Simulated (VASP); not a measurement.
# SnTeS in VASP: a series of runs

Runs on SnTeS. Level: PBE+D3(BJ). Tasks: single point.

Program: VASP 6.6.1. These are calculated values, not measurements. Logs are shortened: lines on timing, memory, paths and dates and some standing lists are left out, and cuts for length are marked.

**1. Starting point**

The cell holds a slab with vacuum, 3 atoms: a = 3.590 Å, b = 3.590 Å, c = 32.000 Å, α = 90.00°, β = 90.00°, γ = 120.00°.

The cell was built by a generator and needn't be a form met in nature.

**2. Single point, PBE+D3(BJ)**

INCAR reads:

```
SYSTEM = SnTeS
  PREC = Accurate
  ENCUT = 520
  EDIFF = 1E-6
  ISMEAR = 0
  SIGMA = 0.1
  LREAL = .FALSE.
  LASPH = .TRUE.
  NELM = 100
  ALGO = Fast
  ISIF = 2
  LWAVE = .FALSE.
  LCHARG = .FALSE.
  LDIPOL = .TRUE.
  IDIPOL = 3
  DIPOL = 0.5 0.5 0.500
  GGA = PE
  IVDW = 12
  NBANDS = 20
```

KPOINTS reads:

```
regular mesh
0
G
  15 15 1
  0 0 0
```

POSCAR reads:

```
SnTeS
1.0
    3.5898945112      0.0000000000      0.0000000000
   -1.7949472556      3.1089398436      0.0000000000
    0.0000000000      0.0000000000     32.0000000000
Sn S Te
1 1 1
Direct
    0.0000000000      0.0000000000      0.5098804659
    0.3333333333      0.6666666667      0.5582755275
    0.3333333333      0.6666666667      0.4318440066
```

Potentials or basis: VASP PAW PBE potentials, release 64 (Sn_d, S, Te).

Command:

```console
> cat potpaw_PBE.64/Sn_d/POTCAR potpaw_PBE.64/S/POTCAR potpaw_PBE.64/Te/POTCAR > POTCAR
> mpirun -np 1 vasp_std > vasp.out
```

OUTCAR:

```text
SYSTEM = SnTeS
   PREC = Accurate
   ENCUT = 520
   EDIFF = 1E-6
   ISMEAR = 0
   LREAL = .FALSE.
   LASPH = .TRUE.
   NELM = 100
   ISIF = 2
   GGA = PE
   IVDW = 12
 IVDW          = 12

 ion  position               nearest neighbor table
   1  0.000  0.000  0.510-   2 2.59   2 2.59   2 2.59   3 3.25   3 3.25   3 3.25
   2  0.333  0.667  0.558-   1 2.59   1 2.59   1 2.59
   3  0.333  0.667  0.432-   1 3.25   1 3.25   1 3.25

  LATTYP: Found a hexagonal cell.
 ALAT       =     3.5898945112
 C/A-ratio  =     8.9139109520

  Lattice vectors:

 A1 = (   3.5898945112,   0.0000000000,   0.0000000000)
 A2 = (  -1.7949472556,   3.1089398436,   0.0000000000)
 A3 = (   0.0000000000,   0.0000000000,  32.0000000000)

Analysis of symmetry for initial positions (statically):
=====================================================================
 Subroutine PRICEL returns:
 Original cell was already a primitive cell.

 Routine SETGRP: Setting up the symmetry group for a
 hexagonal supercell.

 Subroutine GETGRP returns: Found  6 space group operations
 (whereof  6 operations were pure point group operations)
 out of a pool of 24 trial point group operations.

The static configuration has the point symmetry C_3v.

Analysis of symmetry for dynamics (positions and initial velocities):
=====================================================================
 Subroutine PRICEL returns:
 Original cell was already a primitive cell.

 Routine SETGRP: Setting up the symmetry group for a
 hexagonal supercell.

 Subroutine GETGRP returns: Found  6 space group operations
 (whereof  6 operations were pure point group operations)
 out of a pool of 24 trial point group operations.

The dynamic configuration has the point symmetry C_3v.

 Subroutine INISYM returns: Found  6 space group operations
 (whereof  6 operations are pure point group operations),
 and found     1 'primitive' translations

----------------------------------------------------------------------------------------

                                     Primitive cell

  volume of cell :     357.1445

  direct lattice vectors                    reciprocal lattice vectors
     3.589894511  0.000000000  0.000000000     0.278559717  0.160826528  0.000000000
    -1.794947256  3.108939844  0.000000000     0.000000000  0.321653055  0.000000000
     0.000000000  0.000000000 32.000000000     0.000000000  0.000000000  0.031250000

  length of vectors
     3.589894511  3.589894511 32.000000000     0.321653055  0.321653055  0.031250000

  position of ions in fractional coordinates (direct lattice)
     0.000000000  0.000000000  0.509880466
     0.333333333  0.666666667  0.558275528
     0.333333333  0.666666667  0.431844007

  ion indices of the primitive-cell ions
   primitive index   ion index
                 1           1
                 2           2
                 3           3

----------------------------------------------------------------------------------------

 KPOINTS: regular mesh

Automatic generation of k-mesh.
 Grid dimensions read from file:
 generate k-points for:   15   15    1

 Generating k-lattice:

  Cartesian coordinates                     Fractional coordinates (reciprocal lattice)
     0.018570648  0.010721769  0.000000000     0.066666667  0.000000000  0.000000000
     0.000000000  0.021443537  0.000000000     0.000000000  0.066666667  0.000000000
     0.000000000  0.000000000  0.031250000     0.000000000  0.000000000  1.000000000

  Length of vectors
     0.021443537  0.021443537  0.031250000

  Shift w.r.t. Gamma in fractional coordinates (k-lattice)
     0.000000000  0.000000000  0.000000000

 Subroutine IBZKPT returns following result:
 ===========================================

 Found     27 irreducible k-points:

 Following reciprocal coordinates:
            Coordinates               Weight
  0.000000  0.000000  0.000000      1.000000
  0.066667  0.000000  0.000000      6.000000
  0.133333  0.000000  0.000000      6.000000
  0.200000  0.000000  0.000000      6.000000
  0.266667  0.000000  0.000000      6.000000
  0.333333 -0.000000  0.000000      6.000000
[... 16 lines left out ...]
  0.333333  0.200000  0.000000     12.000000
  0.400000  0.200000  0.000000      6.000000
 [... further k-points ...]
   k-points           NKPTS =     27   k-points in BZ     NKDIM =     27   number of bands    NBANDS=     20
   number of dos      NEDOS =    301   number of ions     NIONS =      3
   total plane-waves  NPLWV = 188160
   dimension x,y,z NGX =    28 NGY =   28 NGZ =  240
   dimension x,y,z NGXF=    56 NGYF=   56 NGZF=  480
   ions per type =               1   1   1
   NGX,Y,Z   is equivalent  to a cutoff of  12.97, 12.97, 12.47 a.u.
   NGXF,Y,Z  is equivalent  to a cutoff of  25.93, 25.93, 24.94 a.u.
 SYSTEM =  SnTeS
   PREC   = accura    normal or accurate (medium, high low for compatibility)
   ISTART =      0    job   : 0-new  1-cont  2-samecut
   ICHARG =      2    charge: 1-file 2-atom 10-const
   ISPIN  =      1    spin polarized calculation?
   LNONCOLLINEAR =      F non collinear calculations
   LSORBIT =      F    spin-orbit coupling
   LASPH  =      T    aspherical Exc in radial PAW
   ENCUT  =  520.0 eV  38.22 Ry    6.18 a.u.   6.67  6.67 59.50*2*pi/ulx,y,z
   NELM   =    100;   NELMIN=  2; NELMDL= -5     # of ELM steps
   EDIFF  = 0.1E-05   stopping-criterion for ELM
   LREAL  =      F    real-space projection
   EDIFFG = 0.1E-04   stopping-criterion for IOM
   NSW    =      0    number of steps for IOM
   IBRION =     -1    ionic relax: 0-MD 1-quasi-New 2-CG
   NFREE  =      0    steps in history (QN), initial steepest desc. (CG)
   ISIF   =      2    stress and relaxation
   ISYM   =      2    0-nonsym 1-usesym 2-fastsym
   POTIM  = 0.5000    time-step for ionic-motion
   TEBEG  =    0.0;   TEEND  =   0.0 temperature during run
   PSTRESS=    0.0 pullay stress
   NELECT =      26.0000    total number of electrons
   NUPDOWN=      -1.0000    fix difference up-down
   EMIN   =  10.00;   EMAX   =-10.00  energy-range for DOS
   EFERMI =   0.00;   METHOD = LEGACY
   ISMEAR =     0;   SIGMA  =   0.10  broadening in eV -4-tet -1-fermi 0-gaus
   EFERMI_NEDOS =   21; number of points for ismear=-14 and -15
   IALGO  =     68    algorithm
   IMIX   =      4    mixing-type and parameters
     AMIX     =   0.40;   BMIX     =  1.00
     AMIX_MAG =   1.60;   BMIX_MAG =  1.00
  volume/ion in A,a.u.               =     119.05       803.38
  Fermi-wavevector in a.u.,A,eV,Ry     =   0.683573  1.291765  6.357614  0.467271
  Thomas-Fermi vector in A             =   1.762975
   LORBIT       =      0    0 simple, 1 ext, 2 COOP (PROOUT), +10 PAW based schemes
   GGA     = PE    functional components
   LHFCALC =     F    Hartree Fock is set to
   AEXX    =    0.0000 exact exchange contribution
   IVDW    =    12    specifies the selected vdW correction
   LEPSILON=     F    determine dielectric tensor
   LRPA    =     F    only Hartree local field effects (RPA)
 non-spin polarized calculation
 RMM-DIIS sequential band-by-band and
 Gauss-broadening in eV      SIGMA  =   0.10
  energy-cutoff  :      520.00
  volume of cell :      357.14
 maximum number of plane-waves:      9691
 NGX is ok and might be reduce to    28
   NGX = 13   NGY = 13   NGZ =119

 dipolmoment           0.000000      0.000000     -0.037425 electrons x Angstroem

 number of electron      25.9999996 magnetization

 dipolmoment           0.000000      0.000000      0.036432 electrons x Angstroem

 Free energy of the ion-electron system (eV)
  ---------------------------------------------------
  ext. energy  EPLUGINS =         0.00000000
  ---------------------------------------------------
  free energy    TOTEN  =       -11.05653039 eV

  energy without entropy =      -11.04603104  energy(sigma->0) =      -11.05128072

 E-fermi :  -2.6129     XC(G=0):  -2.5244

 val. band max:       -2.6226412106   @ k =   0.2667   0.2000   0.0000
 cond. band min:      -2.5599370435   @ k =   0.2667   0.0667   0.0000
 fundamental gap:      0.0627041671
 Fermi energy:        -2.6129318784

 k-point     1 :       0.0000    0.0000    0.0000
  band No.  band energies     occupation
      1     -24.1961      2.00000
      2     -24.1961      2.00000
      3     -24.1240      2.00000
      4     -24.0963      2.00000
      5     -24.0963      2.00000
      6     -16.6714      2.00000
[... 12 lines left out ...]
     19       2.4602      0.00000
     20       2.5217      0.00000

 k-point     2 :       0.0667    0.0000    0.0000
  band No.  band energies     occupation
      1     -24.1973      2.00000
      2     -24.1925      2.00000
      3     -24.1218      2.00000
      4     -24.0990      2.00000
      5     -24.0968      2.00000
      6     -16.6222      2.00000
[... 12 lines left out ...]
     19       2.5393      0.00000
     20       2.5973      0.00000

 k-point     3 :       0.1333    0.0000    0.0000
  band No.  band energies     occupation
      1     -24.2010      2.00000
      2     -24.1823      2.00000
      3     -24.1160      2.00000
      4     -24.1060      2.00000
      5     -24.0981      2.00000
      6     -16.4777      2.00000
[... 12 lines left out ...]
     19       2.7206      0.00000
     20       2.7866      0.00000

 k-point     4 :       0.2000    0.0000    0.0000
  band No.  band energies     occupation
      1     -24.2072      2.00000
      2     -24.1674      2.00000
      3     -24.1187      2.00000
      4     -24.1040      2.00000
      5     -24.0999      2.00000
      6     -16.2481      2.00000
[... 12 lines left out ...]
     19       2.9553      0.00000
     20       3.0764      0.00000

 k-point     5 :       0.2667    0.0000    0.0000
  band No.  band energies     occupation
      1     -24.2153      2.00000
      2     -24.1507      2.00000
      3     -24.1303      2.00000
      4     -24.1014      2.00000
      5     -24.0924      2.00000
      6     -15.9539      2.00000
[... 12 lines left out ...]
     19       3.1728      0.00000
     20       3.5189      0.00000

 k-point     6 :       0.3333   -0.0000    0.0000
  band No.  band energies     occupation
      1     -24.2238      2.00000
      2     -24.1411      2.00000
      3     -24.1357      2.00000
      4     -24.1018      2.00000
      5     -24.0808      2.00000
      6     -15.6312      2.00000
[... 12 lines left out ...]
     19       3.3999      0.00000
     20       4.0878      0.00000

 k-point     7 :       0.4000    0.0000    0.0000
  band No.  band energies     occupation
      1     -24.2308      2.00000
      2     -24.1493      2.00000
      3     -24.1262      2.00000
      4     -24.1000      2.00000
      5     -24.0716      2.00000
      6     -15.3393      2.00000
[... 12 lines left out ...]
     19       3.2189      0.00000
     20       4.4836      0.00000
[... 277 lines left out ...]
 k-point    20 :       0.4000    0.1333    0.0000
  band No.  band energies     occupation
      1     -24.2228      2.00000
      2     -24.1499      2.00000
      3     -24.1299      2.00000
      4     -24.1041      2.00000
      5     -24.0671      2.00000
      6     -15.0871      2.00000
[... 12 lines left out ...]
     19       3.9585      0.00000
     20       5.0671      0.00000

 k-point    21 :       0.2000    0.2000    0.0000
  band No.  band energies     occupation
      1     -24.2097      2.00000
      2     -24.1496      2.00000
      3     -24.1361      2.00000
      4     -24.1092      2.00000
      5     -24.0773      2.00000
      6     -15.5557      2.00000
[... 12 lines left out ...]
     19       4.1723      0.00000
     20       4.3678      0.00000

 k-point    22 :       0.2667    0.2000    0.0000
  band No.  band energies     occupation
      1     -24.2101      2.00000
      2     -24.1464      2.00000
      3     -24.1378      2.00000
      4     -24.1116      2.00000
      5     -24.0711      2.00000
      6     -15.2810      2.00000
[... 12 lines left out ...]
     19       4.4971      0.00000
     20       5.0188      0.00000

 k-point    23 :       0.3333    0.2000    0.0000
  band No.  band energies     occupation
      1     -24.2109      2.00000
      2     -24.1464      2.00000
      3     -24.1363      2.00000
      4     -24.1117      2.00000
      5     -24.0682      2.00000
      6     -15.0726      2.00000
[... 12 lines left out ...]
     19       4.7454      0.00000
     20       5.3615      0.00000

 k-point    24 :       0.4000    0.2000    0.0000
  band No.  band energies     occupation
      1     -24.2114      2.00000
      2     -24.1468      2.00000
      3     -24.1357      2.00000
      4     -24.1110      2.00000
      5     -24.0676      2.00000
      6     -14.9935      2.00000
[... 12 lines left out ...]
     19       4.7351      0.00000
     20       5.4279      0.00000

 [... further k-points ...]

------------------------ aborting loop because EDIFF is reached ----------------------------------------

 vacuum level on the upper side and lower side of the slab       (xc-potential included)         0.284        -0.296

 Edisp (eV)   -0.83468

 E8    (eV) :    -0.3887

  FORCE on cell =-STRESS in cart. coord.  units (eV):
  Direction    XX          YY          ZZ          XY          YZ          ZX
  --------------------------------------------------------------------------------------
  -------------------------------------------------------------------------------------
  Total      -0.04014    -0.04014    -0.03067     0.00000     0.00000     0.00000
  in kB      -0.18005    -0.18005    -0.13760     0.00000     0.00000     0.00000
  external pressure =       -0.17 kB  Pullay stress =        0.00 kB

 VOLUME and BASIS-vectors are now :
 -----------------------------------------------------------------------------
  energy-cutoff  :      520.00
  volume of cell :      357.14
      direct lattice vectors                 reciprocal lattice vectors
     3.589894511  0.000000000  0.000000000     0.278559717  0.160826528  0.000000000
    -1.794947256  3.108939844  0.000000000     0.000000000  0.321653055  0.000000000
     0.000000000  0.000000000 32.000000000     0.000000000  0.000000000  0.031250000

 POSITION                                       TOTAL-FORCE (eV/Angst)
 -----------------------------------------------------------------------------------
      0.00000      0.00000     16.31617        -0.000000     -0.000000      0.004358
     -0.00000      2.07263     17.86482        -0.000000      0.000000     -0.004762
     -0.00000      2.07263     13.81901         0.000000     -0.000000      0.000405
 -----------------------------------------------------------------------------------
    total drift:                                0.000000     -0.000000      0.000601

  FREE ENERGIE OF THE ION-ELECTRON SYSTEM (eV)
  ---------------------------------------------------
  free  energy   TOTEN  =       -11.8912130493 eV

  energy  without entropy=      -11.8807137018  energy(sigma->0) =      -11.88596338

 vacuum level on the upper side and lower side of the slab         2.836         2.246
```

It took 3.7 min on 1 thread of AMD EPYC 9R45 (Zen 5), shared host; peak memory 0.56 GiB.

Results:

- Free energy: -11.8912 eV
- Largest force: 0.005 eV/Å
- Band gap on the k mesh: none (metal or under the smearing width)
- Dispersion energy per atom: -0.278 eV

Forces on the atoms (eV/Å):
```
Sn   0.000  0.000  0.004
S    0.000  0.000 -0.005
Te   0.000  0.000  0.000
```

Spin-orbit coupling is left out, which matters for the levels of Te.

**3. Single point, PBE+D3(BJ)**

INCAR reads:

```
ALGO = Fast ; DIPOL = 0.5 0.5 0.500
EDIFF = 1E-6 ; ENCUT = 520
GGA = PE ; IDIPOL = 3
ISIF = 2 ; ISMEAR = 0
IVDW = 12 ; LASPH = True
LCHARG = False ; LDIPOL = True
LREAL = False ; LWAVE = False
NBANDS = 20 ; NELM = 100
PREC = Accurate ; SIGMA = 0.1
```

KPOINTS reads:

```
k-points
0
Gamma
  15 15 1
```

POSCAR reads:

```
SnTeS
1.0
    3.5909529841      0.0000000000      0.0000000000
   -1.7954764921      3.1098565081      0.0000000000
    0.0000000000      0.0000000000     32.0000000000
Sn S Te
1 1 1
Direct
    0.0000000000      0.0000000000      0.5096882762
    0.3333333333      0.6666666667      0.5580900697
    0.3333333333      0.6666666667      0.4322216541
```

Potentials or basis: VASP PAW PBE potentials, release 64 (Sn_d, S, Te).

Command:

```console
> cat potpaw_PBE.64/Sn_d/POTCAR potpaw_PBE.64/S/POTCAR potpaw_PBE.64/Te/POTCAR > POTCAR
> mpirun -np 1 vasp_std > vasp.out
```

Wall time 3.7 min (1 thread of AMD EPYC 9R45 (Zen 5), shared host); peak memory 0.56 GiB.

Results (log left out):

- Free energy: -11.8909 eV
- Largest force: 0.033 eV/Å
- Band gap on the k mesh: none (metal or under the smearing width)
- Dispersion energy per atom: -0.279 eV

Forces in eV/Å, atoms in the order of the input:
```
Sn   0.000  0.000  0.032
S    0.000  0.000  0.001
Te   0.000  0.000 -0.033
```

Levels at points of the mesh, in eV from the Fermi level:
```csv
k point,band 9,band 10,band 11,band 12,band 13,band 14,band 15,band 16,band 17,band 18
"(0.00, 0.00, 0.00)",-3.05,-1.27,-1.27,0.21,1.74,1.74,3.35,4.71,4.78,4.78
```

**4. Single point, PBE+D3(BJ)**

INCAR reads:

```
PREC = Accurate
ENCUT = 520
EDIFF = 1E-7
ISMEAR = 0
SIGMA = 0.1
LREAL = False
LASPH = True
NELM = 100
ALGO = Fast
ISIF = 2
LWAVE = False
LCHARG = False
LDIPOL = True
IDIPOL = 3
DIPOL = 0.5 0.5 0.500
GGA = PE
IVDW = 12
NBANDS = 20
```

KPOINTS reads:

```
Automatic mesh
0
Gamma
  6 6 1
```

POSCAR is that of step 3.

Command:

```console
> cat potpaw_PBE.64/Sn_d/POTCAR potpaw_PBE.64/S/POTCAR potpaw_PBE.64/Te/POTCAR > POTCAR
> mpirun -np 1 vasp_std > vasp.out
```

Wall time 72 s (1 thread of AMD EPYC 9R45 (Zen 5), shared host); peak memory 0.45 GiB.

It converged, with:

```yaml
Free_energy: -11.8813 eV
Largest_force: 0.014 eV/Å
Band_gap_on_the_k_mesh: none (metal or under the smearing width)
Dispersion_energy_per_atom: -0.279 eV
```

Forces in eV/Å, atoms in the order of the input:
```
Sn   0.000  0.000 -0.013
S    0.000  0.000 -0.002
Te   0.000  0.000  0.014
```

Levels at points of the mesh, in eV from the Fermi level:
```csv
k point,band 9,band 10,band 11,band 12,band 13,band 14,band 15,band 16,band 17,band 18
"(0.00, 0.00, 0.00)",-2.89,-1.12,-1.12,0.36,1.91,1.91,3.49,4.88,4.93,4.93
"(0.50, 0.00, 0.00)",-4.47,-4.07,-2.33,-1.37,-0.78,0.24,1.91,3.85,4.67,5.56
```

The run has no spin-orbit coupling, so splittings on Te are missing.

(Continued in part 2 of 2.)
